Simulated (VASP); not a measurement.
Method: PBE GGA with D3 dispersion (Becke-Johnson damping), VASP's PBE PAW potentials (set 64) (plane waves; VASP 6.6.1).

A VASP calculation is set up with these files.

### KPOINTS
```
Automatic mesh
0
Gamma
13 13 13
0 0 0
```

### INCAR
```
! general
SYSTEM  = NbN
PREC    = Accurate
ENCUT   = 520
LREAL   = .False.   ! projection in real space or not
LASPH   = .True.

! electronic loop
EDIFF   = 1E-6
NELM    = 100
ALGO    = Normal
LMAXMIX = 4

! smearing
ISMEAR  = 1
SIGMA   = 0.1   ! width (eV)

! functional
GGA     = PE
IVDW    = 12

! ions
IBRION  = 2
NSW     = 60   ! most ionic steps
ISIF    = 3   ! ions, shape and volume
EDIFFG  = -0.01   ! ionic stop

! output
LWAVE   = .False.
LCHARG  = .False.
```

File POSCAR:
```
NbN
1
    0.0000000000     2.1950000000     2.1950000000
    2.1950000000     0.0000000000     2.1950000000
    2.1950000000     2.1950000000     0.0000000000
Nb N
1 1
Direct
  0.0000000000   0.0000000000   0.0000000000
  0.5000000000   0.5000000000   0.5000000000
```

POTCAR, in this order: Nb_sv N (PBE.64 set). Program: vasp_std.

What VASP printed:

File OUTCAR:
```
 ion  position               nearest neighbor table
   1  0.000  0.000  0.000-   2 2.19   2 2.19   2 2.19   2 2.19   2 2.19   2 2.19
   2  0.500  0.500  0.500-   1 2.19   1 2.19   1 2.19   1 2.19   1 2.19   1 2.19
  LATTYP: Found a face centered cubic cell.
 ALAT       =     4.3900000000
 Subroutine PRICEL returns:
 Original cell was already a primitive cell.
 Subroutine GETGRP returns: Found 48 space group operations
The static configuration has the point symmetry O_h .
The dynamic configuration has the point symmetry O_h .
 Subroutine INISYM returns: Found 48 space group operations
 Subroutine IBZKPT returns following result:
 Found     84 irreducible k-points:

 Following reciprocal coordinates:
            Coordinates               Weight
  0.000000  0.000000  0.000000      1.000000
  0.076923  0.000000  0.000000      8.000000
  0.153846  0.000000  0.000000      8.000000
  0.230769  0.000000  0.000000      8.000000
  0.307692  0.000000  0.000000      8.000000
  0.384615  0.000000  0.000000      8.000000
  0.461538  0.000000  0.000000      8.000000
  0.076923  0.076923  0.000000      6.000000
  0.153846  0.076923  0.000000     24.000000
  0.230769  0.076923  0.000000     24.000000
  0.307692  0.076923  0.000000     24.000000
  0.384615  0.076923  0.000000     24.000000
  0.461538  0.076923  0.000000     24.000000
 -0.461538  0.076923  0.000000     24.000000
 -0.384615  0.076923  0.000000     24.000000
 -0.307692  0.076923  0.000000     24.000000
 -0.230769  0.076923  0.000000     24.000000
 -0.153846  0.076923  0.000000     24.000000
 -0.076923  0.076923  0.000000     12.000000
  0.153846  0.153846  0.000000      6.000000
  0.230769  0.153846  0.000000     24.000000
  0.307692  0.153846  0.000000     24.000000
  0.384615  0.153846  0.000000     24.000000
  0.461538  0.153846  0.000000     24.000000
 -0.461538  0.153846  0.000000     24.000000
 -0.384615  0.153846  0.000000     24.000000
 -0.307692  0.153846  0.000000     24.000000
 -0.230769  0.153846  0.000000     24.000000
 -0.153846  0.153846  0.000000     12.000000
  0.230769  0.230769  0.000000      6.000000
  0.307692  0.230769  0.000000     24.000000
  0.384615  0.230769  0.000000     24.000000
  0.461538  0.230769  0.000000     24.000000
 -0.461538  0.230769  0.000000     24.000000
 -0.384615  0.230769  0.000000     24.000000
 -0.307692  0.230769  0.000000     24.000000
 -0.230769  0.230769  0.000000     12.000000
  0.307692  0.307692  0.000000      6.000000
  0.384615  0.307692  0.000000     24.000000
  0.461538  0.307692  0.000000     24.000000
   k-points           NKPTS =     84   k-points in BZ     NKDIM =     84   number of bands    NBANDS=     13
   number of dos      NEDOS =    301   number of ions     NIONS =      2
   total plane-waves  NPLWV =  13824
   dimension x,y,z NGX =    24 NGY =   24 NGZ =   24
   dimension x,y,z NGXF=    48 NGYF=   48 NGZF=   48
   ions per type =               1   1
   PREC   = accura    normal or accurate (medium, high low for compatibility)
   ISTART =      0    job   : 0-new  1-cont  2-samecut
   ICHARG =      2    charge: 1-file 2-atom 10-const
   ISPIN  =      1    spin polarized calculation?
   LNONCOLLINEAR =      F non collinear calculations
   LSORBIT =      F    spin-orbit coupling
   INIWAV =      1    electr: 0-lowe 1-rand  2-diag
   ENCUT  =  520.0 eV  38.22 Ry    6.18 a.u.   5.77  5.77  5.77*2*pi/ulx,y,z
   NELM   =    100;   NELMIN=  2; NELMDL= -5     # of ELM steps
   EDIFF  = 0.1E-05   stopping-criterion for ELM
   LREAL  =      F    real-space projection
   NLSPLINE    = F    spline interpolate recip. space projectors
   LMAXMIX     =    4 max onsite mixed and CHGCAR
...
```

### OSZICAR
```
       N       E                     dE             d eps       ncg     rms          rms(c)
DAV:   1     0.166740363200E+03    0.16674E+03   -0.10514E+04  2184   0.146E+03
DAV:   2    -0.142646138281E+02   -0.18100E+03   -0.17456E+03  2539   0.502E+02
DAV:   3    -0.234368352441E+02   -0.91722E+01   -0.86853E+01  3107   0.959E+01
DAV:   4    -0.239620832334E+02   -0.52525E+00   -0.52380E+00  3239   0.226E+01
DAV:   5    -0.239798794193E+02   -0.17796E-01   -0.17787E-01  3253   0.326E+00    0.129E+01
DAV:   6    -0.206835818542E+02    0.32963E+01   -0.15716E+01  3517   0.385E+01    0.459E+00
DAV:   7    -0.205475066711E+02    0.13608E+00   -0.81872E-01  3111   0.101E+01    0.277E+00
DAV:   8    -0.205361604426E+02    0.11346E-01   -0.17962E-01  2997   0.464E+00    0.854E-01
DAV:   9    -0.205324139636E+02    0.37465E-02   -0.35085E-02  3015   0.193E+00    0.457E-01
DAV:  10    -0.205326177320E+02   -0.20377E-03   -0.21504E-03  3239   0.598E-01    0.164E-01
DAV:  11    -0.205325034201E+02    0.11431E-03   -0.72796E-04  2791   0.273E-01    0.395E-02
DAV:  12    -0.205325016870E+02    0.17330E-05   -0.41151E-05  2946   0.780E-02    0.846E-03
DAV:  13    -0.205325019409E+02   -0.25386E-06   -0.24353E-06  2297   0.229E-02
   1 F= -.21553330E+02 E0= -.21553535E+02  d E =-.215533E+02
       N       E                     dE             d eps       ncg     rms          rms(c)
DAV:   1    -0.205522710143E+02   -0.19769E-01   -0.15097E+00  2259   0.182E+01    0.170E+00
DAV:   2    -0.205163011666E+02    0.35970E-01   -0.10295E-01  2763   0.471E+00    0.627E-01
DAV:   3    -0.205086059046E+02    0.76953E-02   -0.43948E-02  3702   0.219E+00    0.277E-01
DAV:   4    -0.205093413251E+02   -0.73542E-03   -0.12375E-03  2944   0.376E-01    0.154E-01
DAV:   5    -0.205101080611E+02   -0.76674E-03   -0.21898E-03  3787   0.271E-01    0.488E-02
DAV:   6    -0.205101193250E+02   -0.11264E-04   -0.32683E-05  2451   0.531E-02    0.631E-02
DAV:   7    -0.205101121452E+02    0.71798E-05   -0.37066E-05  2973   0.899E-02    0.867E-03
DAV:   8    -0.205101133412E+02   -0.11960E-05   -0.13233E-06  1480   0.161E-02    0.238E-03
DAV:   9    -0.205101134105E+02   -0.69326E-07   -0.16886E-07  1172   0.670E-03
   2 F= -.21550655E+02 E0= -.21550844E+02  d E =0.267416E-02
       N       E                     dE             d eps       ncg     rms          rms(c)
DAV:   1    -0.205462992019E+02   -0.36186E-01   -0.69734E-01  2289   0.124E+01    0.112E+00
DAV:   2    -0.205300911772E+02    0.16208E-01   -0.49550E-02  2758   0.324E+00    0.431E-01
DAV:   3    -0.205264098883E+02    0.36813E-02   -0.19528E-02  3832   0.147E+00    0.172E-01
DAV:   4    -0.205267034545E+02   -0.29357E-03   -0.52635E-04  2997   0.228E-01    0.103E-01
DAV:   5    -0.205269719122E+02   -0.26846E-03   -0.57676E-04  3823   0.130E-01    0.360E-02
DAV:   6    -0.205270058582E+02   -0.33946E-04   -0.51694E-05  3580   0.956E-02    0.192E-02
DAV:   7    -0.205270057526E+02    0.10563E-06   -0.16299E-05  4133   0.289E-02    0.182E-03
DAV:   8    -0.205270052710E+02    0.48156E-06   -0.26331E-07  1457   0.670E-03
   3 F= -.21554058E+02 E0= -.21554258E+02  d E =-.728133E-03
```

### OUTCAR
```
------------------------ aborting loop because EDIFF is reached ----------------------------------------
 Edisp (eV)   -1.02705
  FORCE on cell =-STRESS in cart. coord.  units (eV):
  Direction    XX          YY          ZZ          XY          YZ          ZX
  --------------------------------------------------------------------------------------
  Total      -0.00167    -0.00167    -0.00167     0.00000    -0.00000     0.00000
  in kB      -0.12716    -0.12716    -0.12716     0.00000    -0.00000     0.00000
  external pressure =       -0.13 kB  Pullay stress =        0.00 kB
  volume of cell :       21.03
      direct lattice vectors                 reciprocal lattice vectors
     0.000000000  2.190733027  2.190733027    -0.228234109  0.228234109  0.228234109
     2.190733027  0.000000000  2.190733027     0.228234109 -0.228234109  0.228234109
     2.190733027  2.190733027 -0.000000000     0.228234109  0.228234109 -0.228234109
  FREE ENERGIE OF THE ION-ELECTRON SYSTEM (eV)
  ---------------------------------------------------
  free  energy   TOTEN  =       -21.5540576900 eV

  energy  without entropy=      -21.5546580418  energy(sigma->0) =      -21.55425781

 reached required accuracy - stopping structural energy minimisation
```
(Selected blocks of OUTCAR.)

File CONTCAR:
```
NbN
   1.00000000000000
     0.0000000000000000    2.1907330266210421    2.1907330266210421
     2.1907330266210421    0.0000000000000000    2.1907330266210421
     2.1907330266210421    2.1907330266210421   -0.0000000000000000
  Nb              N
     1     1
Direct
     0.0000000000000000    0.0000000000000000    0.0000000000000000
     0.5000000000000000    0.5000000000000000    0.5000000000000000
```

File OUTCAR:
```
 val. band max:       14.1683992356   @ k =   0.3077   0.0000   0.0000

 cond. band min:      14.1786435662   @ k =  -0.3077   0.0769   0.0000


 Fermi energy:        14.1716716538

 k-point     1 :       0.0000    0.0000    0.0000
  band No.  band energies     occupation
      1     -42.2789      2.00000
      2     -17.9217      2.00000
      3     -17.9217      2.00000
      4     -17.9217      2.00000
      5      -3.5454      2.00000
      6      10.7699      2.00000
      7      10.7699      2.00000
      8      10.7699      2.00000
      9      12.0992      2.00000
     10      12.0992      2.00000
     11      12.0992      2.00000
     12      13.9893      2.02710
     13      13.9893      2.02710

 k-point     2 :       0.0769    0.0000    0.0000
  band No.  band energies     occupation
      1     -42.2710      2.00000
      2     -17.9896      2.00000
      3     -17.9272      2.00000
      4     -17.9272      2.00000
      5      -3.4138      2.00000
      6      10.0930      2.00000
      7      10.2457      2.00000
      8      10.2457      2.00000
      9      12.3146      2.00000
     10      12.3146      2.00000
     11      12.4547      2.00000
     12      14.5881     -0.00000
     13      14.5881     -0.00000

 k-point     3 :       0.1538    0.0000    0.0000
  band No.  band energies     occupation
      1     -42.2488      2.00000
      2     -18.1736      2.00000
      3     -17.9425      2.00000
      4     -17.9425      2.00000
      5      -3.0448      2.00000
      6       8.8680      2.00000
      7       9.3227      2.00000
      8       9.3227      2.00000
      9      12.7820      2.00000
     10      12.7820      2.00000
     11      12.9367      2.00000
     12      15.8858     -0.00000
     13      15.8858     -0.00000

 k-point     4 :       0.2308    0.0000    0.0000
  band No.  band energies     occupation
      1     -42.2175      2.00000
      2     -18.4236      2.00000
      3     -17.9639      2.00000
...
```

The compound is NbN in the rock salt structure, the cubic δ form, which competes with hexagonal ones. This run relaxes it. Symmetry was kept, so distortions that lower it aren't found. VASP warned that the highest band is occupied, so more bands are needed.
